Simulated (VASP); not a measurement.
# Ru (I4_1/amd) in VASP: relaxation of cell and atoms with PBEsol

Aim: the relaxation of cell and atoms of Ru with PBEsol.

Everything below comes from runs of VASP 6.6.1. Logs are shortened: lines on timing, memory, paths and dates and some standing lists are left out, and cuts for length are marked.

### Step 1. The cell of the first run

It takes space group I4_1/amd (No. 141, tetragonal). The conventional cell has a = 4.489 Å, b = 4.489 Å, c = 2.469 Å, α = 90.00°, β = 90.00°, γ = 90.00°. Ru (site symmetry -4m2) has 10 Ru at 2.33 to 2.91 Å within 3.1 Å.

### Step 2. Relaxation of cell and atoms, PBEsol, target pressure 52 GPa, at which the enthalpy is minimised

Contents of INCAR:

```
ALGO = Normal
EDIFF = 1E-6
EDIFFG = -0.005
ENCUT = 600
GGA = PS
IBRION = 2
ISIF = 3
ISMEAR = -1
LASPH = True
LCHARG = False
LREAL = False
LWAVE = False
NELM = 80
NSW = 60
PREC = Accurate
PSTRESS = 520.0
SIGMA = 0.1
```

Contents of KPOINTS:

```
k-points
0
Gamma
  18 18 18
```

Contents of POSCAR:

```
Ru
1.0
   -2.2447347991      2.2447347991      1.2346041395
    2.2447347991     -2.2447347991      1.2346041395
    2.2447347991      2.2447347991     -1.2346041395
Ru
2
Direct
   -0.3750000000     -0.1250000000     -0.2500000000
    0.3750000000      0.1250000000      0.2500000000
```

Potentials or basis: VASP PAW PBE potentials, release 64 (Ru_pv).

Launch:

```console
cat potpaw_PBE.64/Ru_pv/POTCAR > POTCAR
mpirun -np 1 vasp_std > vasp.out
```

OUTCAR:

```text
EDIFF = 1E-6
   EDIFFG = -0.005
   ENCUT = 600
   GGA = PS
   IBRION = 2
   ISIF = 3
   ISMEAR = -1
   LASPH = True
   LREAL = False
   NELM = 80
   NSW = 60
   PREC = Accurate
   PSTRESS = 520.0

 ion  position               nearest neighbor table
   1  0.625  0.875  0.750-   2 2.33   2 2.33   2 2.33   2 2.33   2 2.91   2 2.91   2 2.91   2 2.91

   2  0.375  0.125  0.250-   1 2.33   1 2.33   1 2.33   1 2.33   1 2.91   1 2.91   1 2.91   1 2.91

  LATTYP: Found a body centered tetragonal cell.
 ALAT       =     4.4894695982
 C/A-ratio  =     0.5500000000

  Lattice vectors:

 A1 = (  -2.2447347991,   2.2447347991,   1.2346041395)
 A2 = (   2.2447347991,  -2.2447347991,   1.2346041395)
 A3 = (   2.2447347991,   2.2447347991,  -1.2346041395)

Analysis of symmetry for initial positions (statically):
=====================================================================
 Subroutine PRICEL returns:
 Original cell was already a primitive cell.

 Routine SETGRP: Setting up the symmetry group for a
 body centered tetragonal supercell.

 Subroutine GETGRP returns: Found 16 space group operations
 (whereof  4 operations were pure point group operations)
 out of a pool of 16 trial point group operations.

The static configuration has the point symmetry C_2h.
 The point group associated with its full space group is D_4h.

Analysis of symmetry for dynamics (positions and initial velocities):
=====================================================================
 Subroutine PRICEL returns:
 Original cell was already a primitive cell.

 Routine SETGRP: Setting up the symmetry group for a
 body centered tetragonal supercell.

 Subroutine GETGRP returns: Found 16 space group operations
 (whereof  4 operations were pure point group operations)
 out of a pool of 16 trial point group operations.

The dynamic configuration has the point symmetry C_2h.
 The point group associated with its full space group is D_4h.

 Subroutine INISYM returns: Found 16 space group operations
 (whereof  4 operations are pure point group operations),
 and found     1 'primitive' translations

----------------------------------------------------------------------------------------

                                     Primitive cell

  volume of cell :      24.8839

  direct lattice vectors                    reciprocal lattice vectors
    -2.244734799  2.244734799  1.234604140     0.000000000  0.222743462  0.404988112
     2.244734799 -2.244734799  1.234604140     0.222743462  0.000000000  0.404988112
     2.244734799  2.244734799 -1.234604140     0.222743462  0.222743462  0.000000000

  length of vectors
     3.406158543  3.406158543  3.406158543     0.462201278  0.462201278  0.315006825

  position of ions in fractional coordinates (direct lattice)
     0.625000000  0.875000000  0.750000000
     0.375000000  0.125000000  0.250000000

  ion indices of the primitive-cell ions
   primitive index   ion index
                 1           1
                 2           2

----------------------------------------------------------------------------------------

 KPOINTS: k-points

Automatic generation of k-mesh.
 Grid dimensions read from file:
 generate k-points for:   18   18   18

 Generating k-lattice:

  Cartesian coordinates                     Fractional coordinates (reciprocal lattice)
     0.000000000  0.012374637  0.022499340     0.055555556  0.000000000  0.000000000
     0.012374637  0.000000000  0.022499340     0.000000000  0.055555556  0.000000000
     0.012374637  0.012374637  0.000000000     0.000000000  0.000000000  0.055555556

  Length of vectors
     0.025677849  0.025677849  0.017500379

  Shift w.r.t. Gamma in fractional coordinates (k-lattice)
     0.000000000  0.000000000  0.000000000

 Subroutine IBZKPT returns following result:
 ===========================================

 Found    480 irreducible k-points:

 Following reciprocal coordinates:
            Coordinates               Weight
  0.000000  0.000000  0.000000      1.000000
  0.055556  0.000000 -0.000000      8.000000
  0.111111  0.000000 -0.000000      8.000000
  0.166667 -0.000000  0.000000      8.000000
  0.222222  0.000000  0.000000      8.000000
  0.277778  0.000000 -0.000000      8.000000
[... 16 lines left out ...]
 -0.277778  0.055556  0.000000     16.000000
 -0.222222  0.055556 -0.000000     16.000000
 [... further k-points ...]
   k-points           NKPTS =    480   k-points in BZ     NKDIM =    480   number of bands    NBANDS=     18
   number of dos      NEDOS =    301   number of ions     NIONS =      2
   total plane-waves  NPLWV =  21952
   dimension x,y,z NGX =    28 NGY =   28 NGZ =   28
   dimension x,y,z NGXF=    56 NGYF=   56 NGZF=   56
   ions per type =               2
   NGX,Y,Z   is equivalent  to a cutoff of  13.67, 13.67, 13.67 a.u.
   NGXF,Y,Z  is equivalent  to a cutoff of  27.33, 27.33, 27.33 a.u.
 SYSTEM =  unknown system
   PREC   = accura    normal or accurate (medium, high low for compatibility)
   ISTART =      0    job   : 0-new  1-cont  2-samecut
   ICHARG =      2    charge: 1-file 2-atom 10-const
   ISPIN  =      1    spin polarized calculation?
   LNONCOLLINEAR =      F non collinear calculations
   LSORBIT =      F    spin-orbit coupling
   LASPH  =      T    aspherical Exc in radial PAW
   ENCUT  =  600.0 eV  44.10 Ry    6.64 a.u.   6.80  6.80  6.80*2*pi/ulx,y,z
   NELM   =     80;   NELMIN=  2; NELMDL= -5     # of ELM steps
   EDIFF  = 0.1E-05   stopping-criterion for ELM
   LREAL  =      F    real-space projection
   EDIFFG = -.5E-02   stopping-criterion for IOM
   NSW    =     60    number of steps for IOM
   IBRION =      2    ionic relax: 0-MD 1-quasi-New 2-CG
   NFREE  =      1    steps in history (QN), initial steepest desc. (CG)
   ISIF   =      3    stress and relaxation
   ISYM   =      2    0-nonsym 1-usesym 2-fastsym
   POTIM  = 0.5000    time-step for ionic-motion
   TEBEG  =    0.0;   TEEND  =   0.0 temperature during run
   PSTRESS=  520.0 pullay stress
   NELECT =      28.0000    total number of electrons
   NUPDOWN=      -1.0000    fix difference up-down
   EMIN   =  10.00;   EMAX   =-10.00  energy-range for DOS
   EFERMI =   0.00;   METHOD = LEGACY
   ISMEAR =    -1;   SIGMA  =   0.10  broadening in eV -4-tet -1-fermi 0-gaus
   EFERMI_NEDOS =   21; number of points for ismear=-14 and -15
   IALGO  =     38    algorithm
   IMIX   =      4    mixing-type and parameters
     AMIX     =   0.40;   BMIX     =  1.00
     AMIX_MAG =   1.60;   BMIX_MAG =  1.00
  volume/ion in A,a.u.               =      12.44        83.96
  Fermi-wavevector in a.u.,A,eV,Ry     =   1.702766  3.217761 39.448885  2.899411
  Thomas-Fermi vector in A             =   2.782476
   LORBIT       =      0    0 simple, 1 ext, 2 COOP (PROOUT), +10 PAW based schemes
   GGA     = PS    functional components
   LHFCALC =     F    Hartree Fock is set to
   AEXX    =    0.0000 exact exchange contribution
   IVDW    =     0    specifies the selected vdW correction
   LEPSILON=     F    determine dielectric tensor
   LRPA    =     F    only Hartree local field effects (RPA)
 conjugate gradient relaxation of ions
 non-spin polarized calculation
  energy-cutoff  :      600.00
  volume of cell :       24.88
 maximum number of plane-waves:       844
   NGX = 13   NGY = 13   NGZ = 13

--------------------------------------- Ionic step        1  -------------------------------------------

 number of electron      28.0000004 magnetization

 Free energy of the ion-electron system (eV)
  ---------------------------------------------------
  ext. energy  EPLUGINS =         0.00000000
  ---------------------------------------------------
  free energy    TOTEN  =       -17.44793911 eV

  energy without entropy =      -17.34832734  energy(sigma->0) =      -17.39813322

------------------------ aborting loop because EDIFF is reached ----------------------------------------

  FORCE on cell =-STRESS in cart. coord.  units (eV):
  Direction    XX          YY          ZZ          XY          YZ          ZX
  --------------------------------------------------------------------------------------
  -------------------------------------------------------------------------------------
  Total       11.1796679     11.1796679     11.2004025      0.0000000      0.0000000      0.0000000
  in kB      719.8163131    719.8163131    721.1513378      0.0000000      0.0000000      0.0000000
  external PRESSURE =     200.2613213 kB  Pullay stress =     520.0000000 kB
[... 93 lines left out ...]
  FREE ENERGIE OF THE ION-ELECTRON SYSTEM (eV)
  ---------------------------------------------------
  free  energy   TOTEN  =       -17.8449025761 eV

  energy  without entropy=      -17.7408121442  energy(sigma->0) =      -17.79285736

  enthalpy is  TOTEN    =        -9.4293165840 eV   P V=        8.4155859921

[... ionic steps 4 to 8 ...]

--------------------------------------- Ionic step        9  -------------------------------------------

 number of electron      28.0000008 magnetization

------------------------ aborting loop because EDIFF is reached ----------------------------------------

  FORCE on cell =-STRESS in cart. coord.  units (eV):
  Direction    XX          YY          ZZ          XY          YZ          ZX
  --------------------------------------------------------------------------------------
  -------------------------------------------------------------------------------------
  Total        8.4369536      8.4369536      8.4378578      0.0000000      0.0000000     -0.0000000
  in kB      523.1685931    523.1685931    523.2246609      0.0000000      0.0000000     -0.0000000
  external PRESSURE =       3.1872824 kB  Pullay stress =     520.0000000 kB
[... 61 lines left out ...]
  enthalpy is  TOTEN    =        -9.4302840715 eV   P V=        8.4130812164

--------------------------------------- Ionic step       11  -------------------------------------------

 number of electron      28.0000008 magnetization

 Free energy of the ion-electron system (eV)
  ---------------------------------------------------
  ext. energy  EPLUGINS =         0.00000000
  ---------------------------------------------------
  free energy    TOTEN  =       -17.82161099 eV

  energy without entropy =      -17.71795483  energy(sigma->0) =      -17.76978291

 E-fermi :  13.7717     XC(G=0): -14.4793

 val. band max:       13.7712510574   @ k =  -0.3889   0.5000   0.2778
 cond. band min:      13.7718609608   @ k =  -0.3889   0.3333  -0.0000
 fundamental gap:      0.0006099035
 Fermi energy:        13.7717068283

 k-point     1 :       0.0000    0.0000    0.0000
  band No.  band energies     occupation
      1     -30.0539      2.00000
      2     -30.0539      2.00000
      3     -28.6825      2.00000
      4     -28.6576      2.00000
      5     -28.5172      2.00000
      6     -28.5172      2.00000
[... 10 lines left out ...]
     17      17.8034      0.00000
     18      21.2767      0.00000
[... 466 lines left out ...]
      2     -29.8556      2.00000
      3     -29.0245      2.00000
      4     -28.9178      2.00000
      5     -28.6399      2.00000
      6     -28.4973      2.00000
[... 10 lines left out ...]
     17      16.8735      0.00000
     18      22.4150      0.00000

 [... further k-points ...]

------------------------ aborting loop because EDIFF is reached ----------------------------------------

  FORCE on cell =-STRESS in cart. coord.  units (eV):
  Direction    XX          YY          ZZ          XY          YZ          ZX
  --------------------------------------------------------------------------------------
  -------------------------------------------------------------------------------------
  Total        8.3956733      8.3956733      8.3884220     -0.0000000      0.0000000     -0.0000000
  in kB      520.2861145    520.2861145    519.8367509     -0.0000000      0.0000000     -0.0000000
  external PRESSURE =       0.1363267 kB  Pullay stress =     520.0000000 kB
[... 17 lines left out ...]
  FREE ENERGIE OF THE ION-ELECTRON SYSTEM (eV)
  ---------------------------------------------------
  free  energy   TOTEN  =       -17.8216109921 eV

  energy  without entropy=      -17.7179548288  energy(sigma->0) =      -17.76978291

  enthalpy is  TOTEN    =        -9.4305546687 eV   P V=        8.3910563234

 reached required accuracy - stopping structural energy minimisation
```

Run time: 9.7 min. Hardware: 1 thread of Intel Xeon 6975P-C (Granite Rapids), shared host; peak memory 0.36 GiB.

Results:

- Free energy: -17.8216 eV
- Relaxed volume: 12.93 Å³/atom
- Relaxed cell: a = 3.445 Å, b = 3.445 Å, c = 3.445 Å, α = 97.65°, β = 97.65°, γ = 137.20°
- Space group after relaxing (to 0.1 Å): I4_1/amd (No. 141)
- Energy change on relaxing (the run minimises the enthalpy): -186.8 meV/atom
- Ionic steps: 11
- Pressure after relaxing: 52.0 GPa
- Band gap on the k mesh: zero (bands 14 and 15 overlap by 1.99 eV)

Step by step:
| step | energy change (eV) | largest force (eV/Å) | pressure (GPa) | volume (Å³) |
| --- | --- | --- | --- | --- |
| 1 | 0.0000 | 0.0000 | 72.03 | 24.88 |
| 2 | -0.8815 | 0.0000 | -9.71 | 30.92 |
| 3 | -0.3970 | 0.0000 | 50.31 | 25.93 |
| 4 | -0.3697 | 0.0000 | 51.95 | 25.84 |
| 5 | -0.3634 | 0.0000 | 52.32 | 25.82 |
| 6 | -0.3676 | 0.0000 | 52.31 | 25.84 |
| 7 | -0.3682 | 0.0000 | 52.32 | 25.84 |
| 8 | -0.3693 | 0.0000 | 52.32 | 25.84 |
| 9 | -0.3685 | 0.0000 | 52.32 | 25.84 |
| 10 | -0.3954 | 0.0000 | 50.75 | 25.92 |
| 11 | -0.3737 | 0.0000 | 52.01 | 25.85 |

Final structure:
```xyz
2
Lattice="-2.2677 2.2677 1.2569 2.2677 -2.2677 1.2569 2.2677 2.2677 -1.2569" Properties=species:S:1:pos:R:3 pbc="T T T"
Ru    2.2677    1.1338    0.9427
Ru    0.0000    1.1338    0.3142
```

Levels at points of the mesh, in eV from the Fermi level:
```tsv
k point	band 10	band 11	band 12	band 13	band 14	band 15	band 16	band 17	band 18
(0.00, 0.00, 0.00)	-5.00	-4.38	-0.46	-0.46	-0.38	-0.38	2.49	4.03	7.50
(0.50, 0.00, 0.00)	-4.38	-2.53	-1.84	-0.41	-0.05	1.62	1.65	4.52	8.63
(0.50, 0.50, 0.00)	-4.48	-3.23	-3.23	-0.64	-0.64	0.92	0.92	1.50	1.50
(0.50, 0.50, 0.50)	-4.33	-1.03	-1.03	-0.33	-0.33	0.14	0.14	0.38	0.38
```

Caveat: the cell is relaxed towards a set pressure, so the run minimises the enthalpy, not the energy; the highest band is partly filled, so the run has too few bands; the PAW data sets were made with another functional, which shifts forces and pressure a little.
